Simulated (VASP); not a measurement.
Data:

```
CELL_PARAMETERS angstrom
     -3.41664     3.41664     3.41664
      3.41664    -3.41664     3.41664
      3.41664     3.41664    -3.41664
ATOMIC_POSITIONS crystal
  Hf 0.87500 0.25000 0.12500
  Hf 0.75000 0.37500 0.62500
  Hf 0.62500 0.75000 0.37500
  Hf 0.25000 0.12500 0.87500
  Hf 0.12500 0.87500 0.25000
  Hf 0.37500 0.62500 0.75000
  N  0.50000 0.00000 0.63366
  N  0.00000 0.13366 0.50000
  N  0.86634 0.86634 0.86634
  N  0.13366 0.50000 0.00000
  N  0.00000 0.63366 0.50000
  N  0.50000 0.00000 0.13366
  N  0.63366 0.50000 0.00000
  N  0.36634 0.36634 0.36634
```

All values below come from PBE GGA, VASP's PBE PAW potentials (set 64) (plane waves; VASP). Numerical set-up: LREAL = Auto, 400 eV cut-off, 5×5×5 Γ-centred mesh, Gaussian smearing of 0.020 eV, potentials Hf_pv N.

### Question
The ions are relaxed. Which structure does the run end with?

### Answer

```
CELL_PARAMETERS angstrom
     -3.41664     3.41664     3.41664
      3.41664    -3.41664     3.41664
      3.41664     3.41664    -3.41664
ATOMIC_POSITIONS crystal
  Hf 0.87500 0.25000 0.12500
  Hf 0.75000 0.37500 0.62500
  Hf 0.62500 0.75000 0.37500
  Hf 0.25000 0.12500 0.87500
  Hf 0.12500 0.87500 0.25000
  Hf 0.37500 0.62500 0.75000
  N  0.50000 0.00000 0.62039
  N  0.00000 0.12039 0.50000
  N  0.87961 0.87961 0.87961
  N  0.12039 0.50000 0.00000
  N  0.00000 0.62039 0.50000
  N  0.50000 0.00000 0.12039
  N  0.62039 0.50000 0.00000
  N  0.37961 0.37961 0.37961
```
Space group I-43d (220), at a tolerance of 0.03 Å.

### Question
How much energy does the relaxation gain?

### Answer
The energy (σ→0) changes by -7.1 meV/atom, in 5 ionic steps.

The structure comes from a computed database's Hf3N4 entry. This run relaxes the ions in a fixed cell that is stretched well beyond equilibrium: the pressure at the end is still -13 GPa, so the positions and the energy gain hold for this stretched cell. Symmetry was kept, so distortions that lower it aren't found. The run is one of a series of settings (EDIFFG = -0.01, IBRION = 2, NSW = 50 against the base run), some of them coarse on purpose.
